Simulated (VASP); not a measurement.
Method: PBEsol GGA, VASP's PBE PAW potentials (set 64) (plane waves; VASP 6.6.1).

The input files of a VASP run:

### INCAR
```
ALGO=Normal
EDIFF=1E-6
ENCUT=525
GGA=PS
ISIF=2
ISMEAR=-1
LASPH=.True.
LCHARG=.False.
LMAXMIX=4
LREAL=.False.
LWAVE=.False.
NELM=100
PREC=Accurate
SIGMA=0.05
SYSTEM=PbI2
```

**KPOINTS**
```
Automatic mesh
0
Gamma
8 8 5
0 0 0
```

File POSCAR:
```
PbI2
1
    4.7266230000     0.0000000000     0.0000000000
   -2.3633120000     4.0933760000     0.0000000000
    0.0000000000     0.0000000000     7.4362790000
Pb I
1 2
Direct
  0.0000000000   0.0000000000   0.0000000000
  0.6666670000   0.3333330000   0.7409500000
  0.3333330000   0.6666670000   0.2590500000
```

POTCAR, in this order: Pb_d I (PBE.64 set). Program: vasp_std.

Question: Estimate the energy per atom (σ→0), pressure.

Answer: 
```
Quantity                        Value
---------------------  --------------
energy per atom (σ→0)  -3.070 eV/atom
pressure                    -2.34 GPa
```

**OSZICAR**
```
...
DAV:   7    -0.921011335334E+01    0.13307E-01   -0.20060E-01  1622   0.227E+00    0.979E-01
DAV:   8    -0.921145977491E+01   -0.13464E-02   -0.25864E-02  1508   0.148E+00    0.204E-01
DAV:   9    -0.921118277075E+01    0.27700E-03   -0.56424E-03  1558   0.540E-01    0.883E-02
DAV:  10    -0.921125108483E+01   -0.68314E-04   -0.54858E-04  1540   0.188E-01    0.287E-02
DAV:  11    -0.921127114901E+01   -0.20064E-04   -0.70101E-05  1584   0.506E-02    0.159E-02
DAV:  12    -0.921127013433E+01    0.10147E-05   -0.12248E-05  1718   0.210E-02    0.597E-03
DAV:  13    -0.921127035981E+01   -0.22549E-06   -0.10400E-06  1104   0.598E-03
   1 F= -.92112704E+01 E0= -.92112704E+01  d E =-.117567E-09
```

The structure comes from a computed database's PbI2 entry, but its cell was scaled, so the pressure isn't that of the entry's own cell; how the phase stands against other phases isn't given here. The cell was not relaxed at this level. The run is one of a series of settings (ENCUT = 525 against the base run), some of them coarse on purpose.
